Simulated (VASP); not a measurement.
Method: PBEsol GGA, VASP's PBE PAW potentials (set 64) (plane waves; VASP).

The input files of a VASP run:

### POSCAR
```
Si
1
    0.0000000000     2.6994813996     2.6994813996
    2.6994813996    -0.0000000000     2.6994813996
    2.6994813996     2.6994813996     0.0000000000
Si
2
Direct
  0.0000000000   0.0000000000   0.0000000000
  0.2500000000   0.2500000000   0.2500000000
```

INCAR:
```
# general
SYSTEM =Si
PREC   =Accurate
ENCUT  =480
LREAL  =F
LASPH  =T

# electronic loop
EDIFF  =1E-7
NELM   =100
ALGO   =Normal

# smearing
ISMEAR =0
SIGMA  =0.05

# functional
GGA    =PS

# ions
IBRION =2
NSW    =40
ISIF   =3
EDIFFG =-0.01
PSTRESS=20

# output
LWAVE  =F
LCHARG =F
```

### KPOINTS
```
Automatic mesh
0
Gamma
8 8 8
0 0 0
```

POTCAR, in this order: Si (PBE.64 set). Program: vasp_std.

Q: What does the run give for the energy per atom (σ→0), without the pressure–volume term?

A: 
The energy per atom (σ→0) is -5.742 eV/atom.

### OSZICAR
```
...
DAV:   6    -0.115568245921E+02    0.16265E+00   -0.10512E-01   584   0.165E+00    0.305E+00
DAV:   7    -0.114837633088E+02    0.73061E-01   -0.18115E-01   576   0.225E+00    0.206E-01
DAV:   8    -0.114841881352E+02   -0.42483E-03   -0.45175E-03   520   0.515E-01    0.720E-02
DAV:   9    -0.114842398132E+02   -0.51678E-04   -0.83561E-05   712   0.770E-02    0.527E-02
DAV:  10    -0.114842503213E+02   -0.10508E-04   -0.11458E-05   528   0.248E-02    0.116E-02
DAV:  11    -0.114842500215E+02    0.29984E-06   -0.23160E-07   720   0.337E-03    0.178E-03
DAV:  12    -0.114842500144E+02    0.71075E-08   -0.11452E-07   496   0.275E-03
   1 F= -.10993127E+02 E0= -.10993127E+02  d E =-.109931E+02
```

The compound is Si in the diamond structure. It was relaxed first under an external pressure of 2 GPa. With PSTRESS set, F and E0 in the last line of OSZICAR are enthalpies: they include the pressure–volume term, which the energies in the DAV lines leave out.
